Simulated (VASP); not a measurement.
Level of theory: PBE GGA, VASP's PBE PAW potentials (set 64) (plane waves; VASP).

VASP ran on this input.

POSCAR:
```
Na
1
   -2.1643130000     2.1486270000     2.1734010000
    2.1643130000    -2.1486270000     2.1734010000
    2.1643130000     2.1486270000    -2.1734010000
Na
1
Direct
  0.0000000000   0.0000000000   0.0000000000
```

File KPOINTS:
```
Regular mesh
0
gamma
  11 11 11
0 0 0
```

INCAR:
```
# general
SYSTEM=Na
PREC  =Accurate
ENCUT =400
LREAL =F
LASPH =T   # aspherical one-centre terms

# electronic loop
EDIFF =1E-6
NELM  =100
ALGO  =Normal

# smearing
ISMEAR=1   # Methfessel-Paxton
SIGMA =0.1

# functional
GGA   =PE

# ions
ISIF  =2   # forces and stress, cell fixed

# output
LWAVE =F
LCHARG=F
```

POTCAR, in this order: Na_pv (PBE.64 set). Program: vasp_std.

Output

### OUTCAR
```
 ion  position               nearest neighbor table
   1  0.000  0.000  0.000-
  LATTYP: Found a body centered orthorhombic cell.
 ALAT       =     4.2972540000
 B/A-ratio  =     1.0073004761
 C/A-ratio  =     1.0115301539
 Subroutine PRICEL returns:
 Original cell was already a primitive cell.
 Subroutine GETGRP returns: Found  8 space group operations
The static configuration has the point symmetry D_2h.
The dynamic configuration has the point symmetry D_2h.
 Subroutine INISYM returns: Found  8 space group operations
 Subroutine IBZKPT returns following result:
 Found    216 irreducible k-points:

 Following reciprocal coordinates:
            Coordinates               Weight
  0.000000  0.000000  0.000000      1.000000
  0.090909  0.000000  0.000000      4.000000
  0.181818  0.000000 -0.000000      4.000000
  0.272727  0.000000  0.000000      4.000000
  0.363636  0.000000 -0.000000      4.000000
  0.454545  0.000000 -0.000000      4.000000
 -0.000000  0.090909  0.000000      4.000000
  0.090909  0.090909  0.000000      8.000000
  0.181818  0.090909 -0.000000      8.000000
  0.272727  0.090909  0.000000      8.000000
  0.363636  0.090909 -0.000000      8.000000
  0.454545  0.090909  0.000000      8.000000
 -0.454545  0.090909  0.000000      8.000000
 -0.363636  0.090909  0.000000      8.000000
 -0.272727  0.090909  0.000000      8.000000
 -0.181818  0.090909  0.000000      8.000000
 -0.090909  0.090909  0.000000      4.000000
  0.000000  0.181818 -0.000000      4.000000
  0.090909  0.181818 -0.000000      8.000000
  0.181818  0.181818 -0.000000      8.000000
  0.272727  0.181818 -0.000000      8.000000
  0.363636  0.181818 -0.000000      8.000000
  0.454545  0.181818  0.000000      8.000000
...
```

**OSZICAR**
```
       N       E                     dE             d eps       ncg     rms          rms(c)
DAV:   1     0.173293491840E+02    0.17329E+02   -0.35370E+03  3115   0.675E+02
DAV:   2    -0.950965368264E+00   -0.18280E+02   -0.18271E+02  3157   0.132E+02
DAV:   3    -0.130358858077E+01   -0.35262E+00   -0.35262E+00  3927   0.257E+01
DAV:   4    -0.130695018733E+01   -0.33616E-02   -0.33616E-02  3745   0.218E+00
DAV:   5    -0.130699597769E+01   -0.45790E-04   -0.45790E-04  3934   0.215E-01    0.205E-01
DAV:   6    -0.130684183217E+01    0.15415E-03   -0.54464E-04  3570   0.374E-01    0.139E-01
DAV:   7    -0.130677962662E+01    0.62206E-04   -0.11566E-03  3262   0.453E-01    0.149E-02
DAV:   8    -0.130677051524E+01    0.91114E-05   -0.53410E-05  3822   0.162E-01    0.311E-03
DAV:   9    -0.130677118371E+01   -0.66848E-06   -0.23685E-07  1918   0.698E-03
   1 F= -.13067712E+01 E0= -.13067077E+01  d E =-.190498E-03
```

### OUTCAR
```
------------------------ aborting loop because EDIFF is reached ----------------------------------------
  FORCE on cell =-STRESS in cart. coord.  units (eV):
  Direction    XX          YY          ZZ          XY          YZ          ZX
  --------------------------------------------------------------------------------------
  Total       -0.1916447     -0.1915721     -0.1947267      0.0000000      0.0000000      0.0000000
  in kB       -7.5949782     -7.5921005     -7.7171166      0.0000000      0.0000000      0.0000000
  external PRESSURE =      -7.6347318 kB  Pullay stress =       0.0000000 kB
  volume of cell :       40.43
      direct lattice vectors                 reciprocal lattice vectors
    -2.164313000  2.148627000  2.173401000     0.000000000  0.232706747  0.230054187
     2.164313000 -2.148627000  2.173401000     0.231020190  0.000000000  0.230054187
     2.164313000  2.148627000 -2.173401000     0.231020190  0.232706747  0.000000000
 POSITION                                       TOTAL-FORCE (eV/Angst)
 -----------------------------------------------------------------------------------
      0.00000      0.00000      0.00000        -0.000000      0.000000     -0.000000
 -----------------------------------------------------------------------------------
    total drift:                               -0.000000     -0.000000      0.000000
  FREE ENERGIE OF THE ION-ELECTRON SYSTEM (eV)
  ---------------------------------------------------
  free  energy   TOTEN  =        -1.3067711837 eV

  energy  without entropy=       -1.3065806860  energy(sigma->0) =       -1.30670768
```
(Selected blocks of OUTCAR.)

The compound is Na in the bcc structure. The cell was not relaxed at this level, and the lattice is slightly strained, from cubic to body-centred orthorhombic.
